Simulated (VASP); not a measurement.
OSZICAR of a VASP run on Pd16HO:

### OSZICAR
```
       N       E                     dE             d eps       ncg     rms          rms(c)
DAV:   1    -0.889644998968E+02   -0.88964E+02   -0.16263E-02  1996   0.411E-01    0.726E-01
DAV:   2    -0.905651554317E+02   -0.16007E+01   -0.67656E+00  2076   0.962E+00    0.123E+01
DAV:   3    -0.889684178160E+02    0.15967E+01   -0.27259E+00  2092   0.840E+00    0.162E+00
DAV:   4    -0.889602344258E+02    0.81834E-02   -0.70298E-02  1608   0.106E+00    0.284E-01
DAV:   5    -0.889618196591E+02   -0.15852E-02   -0.96519E-03  1500   0.485E-01    0.356E-01
DAV:   6    -0.889610605711E+02    0.75909E-03   -0.45436E-03  1504   0.341E-01    0.118E-01
DAV:   7    -0.889610513280E+02    0.92430E-05   -0.64748E-04  1456   0.127E-01    0.835E-02
DAV:   8    -0.889610138949E+02    0.37433E-04   -0.28100E-04  1524   0.790E-02    0.406E-02
DAV:   9    -0.889610090900E+02    0.48049E-05   -0.50527E-05  1476   0.367E-02    0.206E-02
DAV:  10    -0.889610073937E+02    0.16963E-05   -0.12140E-05  1064   0.158E-02    0.143E-02
DAV:  11    -0.889610068444E+02    0.54927E-06   -0.39149E-06   960   0.122E-02
   1 F= -.88961007E+02 E0= -.88957433E+02  d E =-.107211E-01
```

Which electronic solver shows in the log?

It is blocked Davidson (ALGO = Normal, or the opening steps of other solvers). The INCAR had ALGO = Normal.

Can the final energy be trusted as converged?

Self-consistency was reached. It stopped with EDIFF = 1E-6, NELM = 100 (PBE GGA, plane waves, VASP's PBE PAW potentials (set 64)). This was a static run at fixed geometry, not a relaxation: forces of up to 0.15 eV/Å remain, so the energy is converged for this structure but isn't that of a fully relaxed one.

The cell is a thin slab with vacuum, built from Pd (fcc): (111) face, OH adsorbed.
